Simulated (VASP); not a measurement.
These are LDA (Ceperley-Alder, Perdew-Zunger), VASP's LDA PAW potentials (set 64) (plane waves; VASP) values and carry that method's errors.

VASP ran on this input.

INCAR:
```
SYSTEM = CsSnI3
PREC = Accurate
ENCUT = 400
EDIFF = 1E-6
NELM = 100
ALGO = Normal
LREAL = .FALSE.
LASPH = .TRUE.
ISMEAR = 0
SIGMA = 0.05
LMAXMIX = 4
LWAVE = .FALSE.
LCHARG = .FALSE.
IBRION = 2
ISIF = 3
NSW = 60
EDIFFG = -0.02
```

File KPOINTS:
```
Automatic
0
G
4 4 4
```

POSCAR:
```
CsSnI3
1
    6.0242597073     0.0000000000     0.0000000000
    0.0000000000     6.0242597073     0.0000000000
   -0.0000000000     0.0000000000     6.0242597073
Cs Sn I
1 1 3
Direct
  0.0000000000   0.0000000000   0.0000000000
  0.5000000000   0.5000000000   0.5000000000
  0.5000000000   0.0000000000   0.5000000000
  0.0000000000   0.5000000000   0.5000000000
  0.5000000000   0.5000000000   0.0000000000
```

POTCAR, in this order: Cs_sv Sn_d I (LDA.64 set). Program: vasp_std.

The resulting files:

File OSZICAR:
```
       N       E                     dE             d eps       ncg     rms          rms(c)
DAV:   1     0.324372859500E+03    0.32437E+03   -0.16213E+04   520   0.131E+03
DAV:   2     0.210672791720E+02   -0.30331E+03   -0.29785E+03   620   0.286E+02
DAV:   3    -0.147620397473E+02   -0.35829E+02   -0.35414E+02   604   0.114E+02
DAV:   4    -0.161822570393E+02   -0.14202E+01   -0.14174E+01   736   0.266E+01
DAV:   5    -0.162099180616E+02   -0.27661E-01   -0.27626E-01   738   0.306E+00    0.518E+00
DAV:   6    -0.160331153628E+02    0.17680E+00   -0.31515E-01   690   0.328E+00    0.342E+00
DAV:   7    -0.160073174289E+02    0.25798E-01   -0.22888E-01   704   0.219E+00    0.743E-01
DAV:   8    -0.160044077059E+02    0.29097E-02   -0.35249E-02   620   0.128E+00    0.261E-01
DAV:   9    -0.160044054060E+02    0.22999E-05   -0.14229E-03   698   0.233E-01    0.105E-01
DAV:  10    -0.160043899117E+02    0.15494E-04   -0.40658E-04   656   0.136E-01    0.420E-02
DAV:  11    -0.160043778531E+02    0.12059E-04   -0.10009E-04   652   0.693E-02    0.120E-02
DAV:  12    -0.160043778322E+02    0.20935E-07   -0.10874E-05   672   0.206E-02    0.118E-02
DAV:  13    -0.160043777210E+02    0.11113E-06   -0.33598E-07   418   0.379E-03
   1 F= -.16004378E+02 E0= -.16003775E+02  d E =-.160044E+02
       N       E                     dE             d eps       ncg     rms          rms(c)
DAV:   1    -0.160429599769E+02   -0.38582E-01   -0.78319E-01   640   0.819E+00    0.103E+00
DAV:   2    -0.160143238193E+02    0.28636E-01   -0.51362E-02   662   0.214E+00    0.440E-01
DAV:   3    -0.160071896370E+02    0.71342E-02   -0.21155E-02   702   0.119E+00    0.163E-01
DAV:   4    -0.160069324749E+02    0.25716E-03   -0.54657E-04   580   0.155E-01    0.139E-01
DAV:   5    -0.160068011137E+02    0.13136E-03   -0.21605E-04   776   0.118E-01    0.342E-02
DAV:   6    -0.160067951774E+02    0.59363E-05   -0.39709E-05   654   0.611E-02    0.602E-03
DAV:   7    -0.160067949152E+02    0.26222E-06   -0.14353E-06   362   0.742E-03
   2 F= -.16006795E+02 E0= -.16006191E+02  d E =-.241719E-02
```

**OUTCAR**
```
------------------------ aborting loop because EDIFF is reached ----------------------------------------
  FORCE on cell =-STRESS in cart. coord.  units (eV):
  Direction    XX          YY          ZZ          XY          YZ          ZX
  --------------------------------------------------------------------------------------
  Total        0.0547255      0.0547255      0.0547255      0.0000000      0.0000000     -0.0000000
  in kB        0.3966722      0.3966722      0.3966722      0.0000000      0.0000000     -0.0000000
  external PRESSURE =       0.3966722 kB  Pullay stress =       0.0000000 kB
  volume of cell :      221.04
      direct lattice vectors                 reciprocal lattice vectors
     6.046297415  0.000000000  0.000000000     0.165390475  0.000000000  0.000000000
    -0.000000000  6.046297415  0.000000000    -0.000000000  0.165390475  0.000000000
    -0.000000000 -0.000000000  6.046297415    -0.000000000 -0.000000000  0.165390475
 POSITION                                       TOTAL-FORCE (eV/Angst)
 -----------------------------------------------------------------------------------
      0.00000      0.00000      0.00000         0.000000      0.000000      0.000000
      3.02315      3.02315      3.02315        -0.000000      0.000000      0.000000
      3.02315      0.00000      3.02315        -0.000000     -0.000000      0.000000
     -0.00000      3.02315      3.02315         0.000000      0.000000      0.000000
      3.02315      3.02315      0.00000         0.000000      0.000000      0.000000
 -----------------------------------------------------------------------------------
    total drift:                                0.000000      0.000000     -0.000000
  FREE ENERGIE OF THE ION-ELECTRON SYSTEM (eV)
  ---------------------------------------------------
  free  energy   TOTEN  =       -16.0067949152 eV

  energy  without entropy=      -16.0055868201  energy(sigma->0) =      -16.00619087

 reached required accuracy - stopping structural energy minimisation
```
(Selected blocks of OUTCAR.)

CONTCAR:
```
CsSnI3
   1.00000000000000
     6.0462974145949042    0.0000000000000000    0.0000000000000000
    -0.0000000000000000    6.0462974145949042    0.0000000000000000
    -0.0000000000000000   -0.0000000000000000    6.0462974145949042
  Cs              Sn              I
     1     1     3
Direct
     0.0000000000000000    0.0000000000000000    0.0000000000000000
     0.5000000000000000    0.5000000000000000    0.5000000000000000
     0.5000000000000000    0.0000000000000000    0.5000000000000000
     0.0000000000000000    0.5000000000000000    0.5000000000000000
     0.5000000000000000    0.5000000000000000    0.0000000000000000
```

The compound is CsSnI3 in the cubic perovskite structure, the ideal cubic form; the compound distorts at low or room temperature. This run relaxes it. Symmetry was kept, so distortions that lower it aren't found. The start is the result of an earlier pass.
